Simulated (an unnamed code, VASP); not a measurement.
# Hf: VASP beside the unnamed code

Wanted: the spread between two codes on one cell, functional and k mesh. The cell is taken from a series of runs on this material, whose earlier steps may have relaxed or scaled it; both programs get it as it stands.

Calculated with the unnamed code; plane waves, with VASP 6.6.1 beside it; zone-centre phonons at PBE.

## (1) Starting point

Symmetry: P6_3/mmc, No. 194, hexagonal system. The conventional cell has a = 3.205 Å, b = 3.205 Å, c = 5.066 Å, α = 90.00°, β = 90.00°, γ = 120.00°. Nearest to Hf lie 12 Hf at 3.14 to 3.20 Å.

Coordinates:

```
Hf
1.0
     3.20500    0.00000    0.00000
    -1.60250    2.77561    0.00000
     0.00000    0.00000    5.06559
Hf
2
Cartesian
  1.6025 0.9252 3.7992
  0.0000 1.8504 1.2664
```

## (2) VASP: zone-centre phonons, PBE

Second derivatives magnify differences that forces hide, and they need a tight electronic threshold.

Lines of VASP's logs that name or quote its potential files are left out.

The input, INCAR:

```
SYSTEM = Hf
PREC = Accurate
ENCUT = 500
EDIFF = 1E-08
NELM = 120
ISMEAR = 1
SIGMA = 0.2
LREAL = .FALSE.
ALGO = Normal
GGA = PE
NBANDS = 16
LASPH = .TRUE.
LORBIT = 11
LWAVE = .FALSE.
LCHARG = .FALSE.
ISIF = 2
IBRION = 8
GGA_COMPAT = .FALSE.
KPAR = 2
```

The input, POSCAR:

```
Hf
1.0
    3.2049984030      0.0000000000      0.0000000000
   -1.6024992015      2.7756100361      0.0000000000
    0.0000000000      0.0000000000      5.0655910167
Hf
2
Direct
    0.6666666666      0.3333333332      0.7500000000
    0.3333333332      0.6666666666      0.2500000000
```

The input, KPOINTS:

```
Automatic mesh
0
Gamma
15 15 8
0 0 0
```

The projector-augmented-wave data sets are Hf_pv (PBE family, release 64).

Command:

```
> mpirun -np 2 vasp_std
```

Numbers of over 12 decimals in the logs are rounded to 6 here.

The log of the run:

```text
[banner, memory and clock lines left out]
running    2 mpi-ranks, on    1 nodes
 distrk:  each k-point on    1 cores,    2 groups
 distr:  one band on    1 cores,    1 groups

 POSCAR found type information on POSCAR Hf
 POSCAR found :  1 types and       2 ions
 LDA part: xc-table for (Slater+PW92), standard interpolation
 POSCAR, INCAR and KPOINTS ok, starting setup
 FFT: planning ... GRIDC
 FFT: planning ... GRID_SOFT
 FFT: planning ... GRID
 WAVECAR not read
 entering main loop
       N       E                     dE             d eps       ncg     rms          rms(c)
DAV:   1     0.470918571715E+02    0.47092E+02   -0.11353E+04  4344   0.115E+03
DAV:   2    -0.189706197356E+02   -0.66062E+02   -0.64647E+02  5760   0.248E+02
DAV:   3    -0.205606031422E+02   -0.15900E+01   -0.15807E+01  5688   0.265E+01
DAV:   4    -0.205739224431E+02   -0.13319E-01   -0.13315E-01  5432   0.292E+00
DAV:   5    -0.205740919919E+02   -0.16955E-03   -0.16952E-03  5720   0.276E-01    0.648E+01
DAV:   6    -0.200433809784E+02    0.53071E+00   -0.50672E-01  5200   0.483E+00    0.384E+01
DAV:   7    -0.198593746444E+02    0.18401E+00   -0.85719E-01  5296   0.602E+00    0.187E+00
DAV:   8    -0.198489183165E+02    0.10456E-01   -0.55195E-02  5016   0.160E+00    0.270E-01
DAV:   9    -0.198490228371E+02   -0.10452E-03   -0.11271E-03  6024   0.250E-01    0.191E-01
DAV:  10    -0.198490086472E+02    0.14190E-04   -0.57731E-05  5160   0.534E-02    0.221E-01
DAV:  11    -0.198490123690E+02   -0.37218E-05   -0.59327E-06  5696   0.189E-02    0.974E-03
DAV:  12    -0.198490123912E+02   -0.22172E-07   -0.39160E-07  5392   0.424E-03    0.284E-03
DAV:  13    -0.198490123530E+02    0.38219E-07   -0.97574E-09  4192   0.856E-04    0.196E-03
DAV:  14    -0.198490123043E+02    0.48645E-07   -0.10053E-09  3072   0.269E-04    0.277E-04
DAV:  15    -0.198490123020E+02    0.23124E-08   -0.17294E-10  3040   0.106E-04
   1 F= -.19849012E+02 E0= -.19850408E+02  d E =0.418840E-02
 Linear response reoptimize wavefunctions to high precision
DAV:   1    -0.198490123000E+02    0.19718E-08   -0.42324E-11  2960   0.532E-05
DAV:   2    -0.198490123000E+02   -0.45475E-11   -0.92041E-12  2768   0.242E-05
 Linear response DOF=           2
 Linear response progress:
  Degree of freedom:   1/  2
       N       E                     dE             d eps       ncg     rms          rms(c)
RMM:   1    -0.203598937465E+00   -0.20360E+00    0.45594E+00 18556   0.121E+01
RMM:   2    -0.209789601569E+00   -0.61907E-02   -0.38248E-02 27732   0.123E+00    0.567E-01
RMM:   3    -0.208917440909E+00    0.87216E-03   -0.45902E-03 34688   0.271E-01    0.122E-01
RMM:   4    -0.208530531572E+00    0.38691E-03   -0.52440E-04 41323   0.941E-02    0.186E-01
RMM:   5    -0.208069146284E+00    0.46139E-03   -0.45861E-05 37563   0.446E-02    0.176E-02
RMM:   6    -0.207970157172E+00    0.98989E-04   -0.15836E-05 42664   0.165E-02    0.344E-02
RMM:   7    -0.207973136336E+00   -0.29792E-05   -0.20662E-05 38305   0.671E-03    0.390E-02
RMM:   8    -0.207965385411E+00    0.77509E-05    0.45454E-06 39179   0.282E-03    0.592E-03
RMM:   9    -0.207965432117E+00   -0.46706E-07   -0.48280E-06 43100   0.747E-04    0.203E-03
RMM:  10    -0.207965799552E+00   -0.36743E-06   -0.22869E-06 40476   0.243E-04    0.315E-04
RMM:  11    -0.207966325997E+00   -0.52645E-06   -0.10448E-06 41833   0.142E-04    0.755E-04
RMM:  12    -0.207966332648E+00   -0.66503E-08   -0.65570E-07 42504   0.613E-05    0.636E-05
RMM:  13    -0.207966381052E+00   -0.48404E-07   -0.29126E-07 40414   0.341E-05    0.107E-04
RMM:  14    -0.207966405287E+00   -0.24234E-07   -0.16588E-07 39155   0.205E-05    0.191E-05
RMM:  15    -0.207966418944E+00   -0.13658E-07   -0.82809E-08 36923   0.137E-05    0.249E-05
RMM:  16    -0.207966424916E+00   -0.59723E-08   -0.52232E-08 31571   0.101E-05    0.139E-05
 first order change of Fermi-energy  -0.20313E-05
 force on displaced ion       1 direction 1 :  -2.200   0.000   0.000
 Linear response progress:
  Degree of freedom:   2/  2
       N       E                     dE             d eps       ncg     rms          rms(c)
RMM:   1    -0.243945004140E+00   -0.24395E+00    0.47941E+00  6409   0.124E+01
RMM:   2    -0.254507469608E+00   -0.10562E-01   -0.42674E-02  9571   0.127E+00    0.708E-01
RMM:   3    -0.254051946107E+00    0.45552E-03   -0.56902E-03 11271   0.284E-01    0.194E-01
RMM:   4    -0.253630454453E+00    0.42149E-03   -0.63792E-04 13417   0.102E-01    0.199E-01
RMM:   5    -0.253311037753E+00    0.31942E-03   -0.21179E-04 12806   0.466E-02    0.452E-02
RMM:   6    -0.253174396754E+00    0.13664E-03   -0.84818E-06 11561   0.222E-02    0.466E-02
RMM:   7    -0.253194940382E+00   -0.20544E-04   -0.41867E-06 12849   0.670E-03    0.197E-02
RMM:   8    -0.253201648008E+00   -0.67076E-05   -0.22153E-06 13397   0.308E-03    0.500E-03
RMM:   9    -0.253187409438E+00    0.14239E-04    0.59525E-06 12337   0.206E-03    0.206E-03
RMM:  10    -0.253186917705E+00    0.49173E-06    0.22952E-06 13581   0.553E-04    0.628E-04
RMM:  11    -0.253187087972E+00   -0.17027E-06    0.15580E-06 13546   0.243E-04    0.116E-04
RMM:  12    -0.253187218321E+00   -0.13035E-06    0.21585E-07 13561   0.812E-05    0.404E-05
RMM:  13    -0.253187195990E+00    0.22331E-07    0.37736E-07 13551   0.378E-05    0.302E-05
RMM:  14    -0.253187244908E+00   -0.48917E-07    0.17179E-07 13551   0.201E-05    0.606E-06
RMM:  15    -0.253187237250E+00    0.76580E-08    0.20398E-07 13346   0.128E-05    0.261E-06
RMM:  16    -0.253187262049E+00   -0.24799E-07    0.21289E-08 11357   0.908E-06    0.775E-07
RMM:  17    -0.253187258305E+00    0.37437E-08    0.73803E-08 10090   0.763E-06    0.137E-06
 first order change of Fermi-energy  -0.15764E-03
 force on displaced ion       1 direction 3 :  -0.000   0.000  -2.944
 Linear response finished
```

OUTCAR, selected parts (step 2):

```text
ion  position               nearest neighbor table
   1  0.667  0.333  0.750-   2 3.14   2 3.14   2 3.14   2 3.14   2 3.14   2 3.14
   2  0.333  0.667  0.250-   1 3.14   1 3.14   1 3.14   1 3.14   1 3.14   1 3.14

  LATTYP: Found a hexagonal cell.
 ALAT       =     3.2049984030
 C/A-ratio  =     1.5805284059

 Subroutine GETGRP returns: Found 24 space group operations
 (whereof 12 operations were pure point group operations)

The static configuration has the point symmetry D_3d.
 The point group associated with its full space group is D_6h.

 Found    135 irreducible k-points:

   k-points           NKPTS =    135   k-points in BZ     NKDIM =    135   number of bands    NBANDS=     16

   dimension x,y,z NGX =    24 NGY =   24 NGZ =   40
   dimension x,y,z NGXF=    48 NGYF=   48 NGZF=   80

   ENCUT  =  500.0 eV  36.75 Ry    6.06 a.u.   5.84  5.84  9.24*2*pi/ulx,y,z

   NELECT =      20.0000    total number of electrons

 k-points in reciprocal lattice and weights: Automatic mesh
   0.00000000  0.00000000  0.00000000       0.001
   0.06666667  0.00000000  0.00000000       0.003
   0.13333333  0.00000000  0.00000000       0.003
   0.20000000  0.00000000  0.00000000       0.003
   0.26666667  0.00000000  0.00000000       0.003
   0.33333333  0.00000000  0.00000000       0.003
   0.40000000  0.00000000  0.00000000       0.003
   0.46666667  0.00000000  0.00000000       0.003
   0.06666667  0.06666667  0.00000000       0.003
[...]
0.33333333  0.26666667  0.50000000       0.007
   0.33333333  0.33333333  0.50000000       0.001

 average (electrostatic) potential at core
       1 -37.4637       2 -37.4637

  Total       -0.1136387     -0.1136387     -0.1426401      0.0000000      0.0000000      0.0000000
  in kB       -4.0403640     -4.0403640     -5.0714947      0.0000000      0.0000000      0.0000000
  external PRESSURE =      -4.3840743 kB  Pullay stress =       0.0000000 kB

  energy-cutoff  :      500.00
  volume of cell :       45.06
      direct lattice vectors                 reciprocal lattice vectors
     3.204998403  0.000000000  0.000000000     0.312012636  0.180140579  0.000000000
    -1.602499201  2.775610036  0.000000000     0.000000000  0.360281159  0.000000000
     0.000000000  0.000000000  5.065591017     0.000000000  0.000000000  0.197410331

 POSITION                                       TOTAL-FORCE (eV/Angst)
 -----------------------------------------------------------------------------------
      1.60250      0.92520      3.79919         0.000000     -0.000000      0.000000
     -0.00000      1.85041      1.26640        -0.000000      0.000000      0.000000
 -----------------------------------------------------------------------------------
    total drift:                                0.000000      0.000000      0.000000

 Eigenvectors and eigenvalues of the dynamical matrix
 ----------------------------------------------------

   1 f  =    2.839467 THz    17.840894 2PiTHz   94.714408 cm-1    11.743085 meV
             X         Y         Z           dx          dy          dz
      1.602499  0.925203  3.799193     0.000000    0.000000    0.707107
     -0.000000  1.850407  1.266398     0.000000    0.000000   -0.707107

   2 f  =    2.454348 THz    15.421126 2PiTHz   81.868250 cm-1    10.150365 meV
             X         Y         Z           dx          dy          dz
      1.602499  0.925203  3.799193     0.000000    0.707107   -0.000000
     -0.000000  1.850407  1.266398     0.000000   -0.707107    0.000000

   3 f  =    2.454348 THz    15.421126 2PiTHz   81.868250 cm-1    10.150365 meV
             X         Y         Z           dx          dy          dz
      1.602499  0.925203  3.799193    -0.707107    0.000000    0.000000
     -0.000000  1.850407  1.266398     0.707107    0.000000    0.000000

   4 f  =    0.000000 THz     0.000000 2PiTHz    0.000000 cm-1     0.000000 meV
             X         Y         Z           dx          dy          dz
      1.602499  0.925203  3.799193     0.707107    0.000000    0.000000
     -0.000000  1.850407  1.266398     0.707107    0.000000    0.000000

   5 f  =    0.000000 THz     0.000000 2PiTHz    0.000000 cm-1     0.000000 meV
             X         Y         Z           dx          dy          dz
      1.602499  0.925203  3.799193     0.000000    0.707107   -0.000000
     -0.000000  1.850407  1.266398     0.000000    0.707107    0.000000

   6 f  =    0.000000 THz     0.000000 2PiTHz    0.000000 cm-1     0.000000 meV
             X         Y         Z           dx          dy          dz
      1.602499  0.925203  3.799193     0.000000    0.000000    0.707107
     -0.000000  1.850407  1.266398     0.000000    0.000000    0.707107

 ELASTIC MODULI CONTR FROM IONIC RELAXATION (kBar)
 Direction    XX          YY          ZZ          XY          YZ          ZX
 --------------------------------------------------------------------------------
 XX        -149.1815    149.1815     -0.0000      0.0000     -0.0000      0.0000
 YY         149.1815   -149.1815      0.0000     -0.0000      0.0000      0.0000
 ZZ          -0.0000      0.0000     -0.0000      0.0000     -0.0000      0.0000
 XY           0.0000     -0.0000      0.0000   -149.1815     -0.0000      0.0000
 YZ          -0.0000      0.0000     -0.0000     -0.0000     -0.0000      0.0000
 ZX           0.0000      0.0000      0.0000      0.0000      0.0000      0.0000
 --------------------------------------------------------------------------------
```

Energies printed during the response cycles are not total energies of the cell. Harder data sets than Hf_pv exist (the GW ones), and pressures, volumes and forces can shift noticeably with them.

## (3) the unnamed code: zone-centre phonons, PBE

The unnamed code runs on its PAW soft_1 files.

The same cell, functional, mesh and smearing now go to the unnamed code, which takes its cutoff from its data sets.

The input, input.yaml:

```yaml
crystal:
  lattice:
    - [3.204998403, 0.0, 0.0]
    - [-1.6024992015, 2.7756100361, 0.0]
    - [0.0, 0.0, 5.0655910167]
  atoms:
    - { symbol: Hf, position: [0.6666666667, 0.3333333333, 0.75] }
    - { symbol: Hf, position: [0.3333333333, 0.6666666667, 0.25] }
kpoints:
  mp_grid: { grid: [15, 15, 8] }
hamiltonian:
  xc: pbe
  pseudopotentials: { kind: paw, paw: { folder: soft_1 } }
scf:
  occupations: { method: methfessel_paxton, width: 0.2 }
output:
  eigenvalues: true
phonons:
  method: dfpt
```

Command:

```
> dft run input.yaml --threads 4 --pin off --max-ram 16384MiB --backend cpu --events-out ev --progress --plain --runs-dir out
```

The log of the run:

```text
zone centre: on kpoints.mp_grid the ground state, and the responses unless they are solved on pairs of k-points, stand on 320 of the mesh's 1800 k-points, reduced under 4 symmetry operations, with k and −k counted as one. Each operation leaves every solved displacement unchanged or reverses it
Engine: dft, aarch64-unknown-linux-gnu
Pseudopotentials: kind: paw
Pseudopotential: Hf, paw, valence charge 26, recommended cutoff 420 eV (normal), soft_1/Hf.paw
Functional definition: PBE
  parameter kappa = 0.804
  parameter beta = 0.066725
  exchange = pbe_x(kappa = kappa, mu = beta*pi^2/3)
  correlation = pbe_c(beta = beta)
Crystal: 2 atoms, lattice volume = 45.063 Å³
Basis set: ecut = 420 eV, 881 PW (Γ), exchange–correlation on 48×48×72 points (8 copies of the dense FFT grid, shifted against one another)
Bands: 32, of which v1, the nominal top of the filled ones, is band 26 counted from 1 (25 counted from 0)
Symmetry: 24 space group operations
k-points: 320 of 1800 (irreducible under 4 space group operations, time reversal used)
Non-local potential: Hf, projectors of the file, l = 0: 3, l = 1: 2, l = 2: 2, l = 3: 3
PAW form: soft (Blöchl's): semilocal exchange-correlation on the pseudo side does not see the compensation charge
PAW one-centre angular grid: Hf, 590 points (default); XC on 64 Gauss nodes
Initial density: superposition of atomic densities (chi_scale 0.1, normalization cell)
Initial wavefunctions: pseudopotential atomic-orbital guess
Functional: x = pbe(κ = 0.804, μ = 0.219515), c = pbe(β = 0.066725)
SCF iter   1: F=—  HF=-31444.636612 eV  |F-HF|=—  |Δ(HF+E_count)|=         —  Δρ=3.56e-2  dr2=6.96e-1  ethr=3.10e-3  ⟨swp⟩=4.9  Hψ=34438  notcnv=0
preconditioner: auto → Kerker (q_TF=auto, 2.794 Å⁻¹)  [metal: Δε(μ)=0.002 eV  Ē_g=16.915 eV  σ=0.200 eV  W_gap=0.01  n_scr=22 (ndim 8)  ℏωp=38.3 eV  f_vac=0.000  D(μ)=1.33/eV (n_scr^D=8)]
SCF iter   2: F=—  HF=-31444.505573 eV  |F-HF|=—  |Δ(HF+E_count)|=   1.31e-1  S|Δr|=    0.00e0  Δρ=2.30e-2  dr2=2.86e-1  ethr=1.34e-3  ⟨swp⟩=3.0  Hψ=19846  notcnv=0  defer=129
SCF iter   3: F=—  HF=-31444.459180 eV  |F-HF|=—  |Δ(HF+E_count)|=   4.64e-2  S|Δr|=    0.00e0  Δρ=8.87e-3  dr2=4.28e-2  ethr=5.50e-4  ⟨swp⟩=2.0  Hψ=16100  notcnv=0  defer=125
SCF iter   4: F=—  HF=-31444.412265 eV  |F-HF|=—  |Δ(HF+E_count)|=   4.69e-2  S|Δr|=    0.00e0  Δρ=3.31e-3  dr2=2.48e-3  ethr=8.23e-5  ⟨swp⟩=2.0  Hψ=18539  notcnv=0  defer=124
SCF iter   5: F=—  HF=-31444.413525 eV  |F-HF|=—  |Δ(HF+E_count)|=   1.26e-3  S|Δr|=    0.00e0  Δρ=8.57e-4  dr2=3.42e-4  ethr=4.78e-6  ⟨swp⟩=2.3  Hψ=18432  notcnv=0  defer=121
SCF iter   6: F=—  HF=-31444.413759 eV  |F-HF|=—  |Δ(HF+E_count)|=   2.33e-4  S|Δr|=    0.00e0  Δρ=1.70e-4  dr2=1.03e-5  ethr=6.57e-7  ⟨swp⟩=2.1  Hψ=18536  notcnv=0  defer=121
SCF iter   7: F=—  HF=-31444.413777 eV  |F-HF|=—  |Δ(HF+E_count)|=   1.84e-5  S|Δr|=    0.00e0  Δρ=4.07e-5  dr2=7.42e-7  ethr=1.98e-8  ⟨swp⟩=2.5  Hψ=19054  notcnv=0  defer=121
SCF iter   8: F=—  HF=-31444.413776 eV  |F-HF|=—  |Δ(HF+E_count)|=   9.24e-7  S|Δr|=    0.00e0  Δρ=8.08e-6  dr2=3.01e-8  ethr=1.43e-9  ⟨swp⟩=2.4  Hψ=14590  notcnv=0  defer=125
SCF iter   9: F=—  HF=-31444.413776 eV  |F-HF|=—  |Δ(HF+E_count)|=  6.22e-10  S|Δr|=    0.00e0  Δρ=1.68e-6  dr2=1.01e-9  ethr=5.78e-11  ⟨swp⟩=2.4  Hψ=18665  notcnv=0  defer=125
SCF iter  10: F=—  HF=-31444.413776 eV  |F-HF|=—  |Δ(HF+E_count)|=  1.09e-10  S|Δr|=    0.00e0  Δρ=3.06e-7  dr2=3.90e-11  ethr=1.94e-12  ⟨swp⟩=2.5  Hψ=18206  notcnv=0  defer=125
SCF iter  11: F=-31444.413776 eV  HF=-31444.413776 eV  |F-HF|=1.46e-11  |Δ(HF+E_count)|=  3.64e-12  S|Δr|=    0.00e0  Δρ=9.42e-8  dr2=2.12e-12  ethr=1.00e-12  ⟨swp⟩=10.8  Hψ=64198  notcnv=0
SCF 1 converged in 11 iterations: F = -31444.413776 eV  dr2 = 2.12e-12
  greatest PAW one-centre occupation: 0.999 electrons in one spin orbital (limit 2), on the Hf atom at site 1 (counted from 0), in its partial waves of l = 0
DFPT response loops at Γ: preconditioner auto → Kerker (q_TF=auto, 2.794 Å⁻¹) (partly filled bands, converged f_vac=0.000); β = 1.00, the filter's whole step (`scf.mixing.beta` (0.50) is not read by the response loops under this deck's `scf.mixing.preconditioner`; to damp them name `kerker` or `kerker_dos`, under which they read `scf.mixing.beta`, and type it under 1.00, their step now; both keys bind the ground state too); Broyden in place of MSR1
SCF converged after 11 iterations
Stability not checked: this state was not tested for a lower state beside it, because cold or Methfessel-Paxton smearing, or corrected tetrahedra, fill the levels in a way that the test cannot read (fill_not_monotonic; see scf.lower_state_search)
Free energy (F): -31444.413776 eV
Harris-Foulkes:  -31444.413776 eV  (|F-HF|=1.46e-11)
Internal energy: -31444.418008 eV  (E = F + TS)
E sigma→0 (E₀):  -31444.414834 eV
Entropy (-TS):   0.004232 eV (2.116 meV/atom)
Fermi energy:    18.033704 eV
--- Per-component energies (eV) ---
  E_band       = -26.724167
  E_kinetic    = 817.298322
  E_local      = -12664.170975  (includes V_loc(G=0)·N_el)
  E_nonlocal   = 115.758425
  E_hartree    = 6164.775344
  E_xc         = -533.070054
  E_vxc        = -509.478394  (∫ρ·V_xc dr)
  E_paw        = -15392.715679  (= ΣΔE_a)
  E_vpaw       = -115.682354  (= ΣTr[D̂ρ^β])
  E_aug_tail   = 0.000158  (compensation charges beyond the density's cutoff)
  E_ewald      = -9952.293547
  E_smearing   = 0.004232  (= −TS)
  E_closure    = 0.000000  (closes the sum)
  Σ components = -31444.413776   (vs F -31444.413776, Δ=0.00e0)
--- Band table (eV; the first three rows and the last of 320) ---
  k-point 0: bands = [... 22 lower, 10.6582, 14.3276, 18.6351, 19.1872, 19.1872, 19.4751, 20.0046, 20.0046, ... 2 higher]
  k-point 1: bands = [... 22 lower, 10.8013, 14.2500, 18.4370, 19.1042, 19.1042, 19.3495, 19.8854, 19.8854, ... 2 higher]
  k-point 2: bands = [... 22 lower, 11.2153, 13.9602, 18.0906, 18.9855, 18.9855, 19.0124, 19.6064, 19.6064, ... 2 higher]
  k-point 319: bands = [... 22 lower, 15.1242, 15.1242, 17.2509, 17.2509, 17.9994, 17.9994, 20.2291, 20.2291, ... 2 higher]
--- Phonons (Γ-DFPT): 2 representative perturbations + reference, on 320 of 1800 k-points (Σ response iterations 6) ---
  k mesh reduced under 4 symmetry operations, with k and −k counted as one. Each operation leaves every solved displacement unchanged or reverses it
  ASR residual: 3.384e-5 → 0.000e0 eV/Å²; symmetrization residual: 2.716e-12 eV/Å²
  ASR residual per site (eV/Å²): 3.38e-5 3.38e-5
  Γ frequencies (cm⁻¹): 0.00 0.00 0.00 81.58 81.58 97.05
  non-analytic LO–TO correction: not included (Born effective charges unavailable; polar crystals: no LO–TO splitting at Γ)
```

Elapsed: 29 s, on 4 threads of Arm Neoverse V2, shared host; peak memory 1.6 GiB.

## (4) Comparison

Known differences besides the PAW data sets themselves: the data sets differ in valence electrons: 52 a cell in the unnamed code, 20 in VASP; the data sets hold 52 valence electrons in the unnamed code (PAW soft_1 files) and 20 in VASP; the cutoff is 420 eV in the unnamed code and 500 eV in VASP. Total energies have different zeros and are not compared.

The two programs side by side:

```csv
quantity,unnamed code,VASP,difference
mode 4 to 5 (cm⁻¹),81.6,81.9,-0.35 %
mode 6 (cm⁻¹),97.0,94.7,+2.47 %
```

## (5) What came out

```yaml
difference_in_mode_6_zone_centre_phonons_pbe: 2.5 %
```

The difference in mode 6 is 2.5 % (zone-centre phonons, PBE), within the 3 % picked in this series as the mark of a large difference. How closely two codes agree says nothing of how well the functional describes the real material.

[Lines on the potential files, build, host, timing and source positions are cut from VASP's logs without a mark.]

[Logs are printed without paths, hosts, clocks, repeated set-up lines and the standing remarks that a program may print on its own settings, such as how far it seeks lower states.]

[Hosts, paths, dates, database ids (printed as entryN), source tags and the programs' standing remarks are cut or masked in the printed files.]
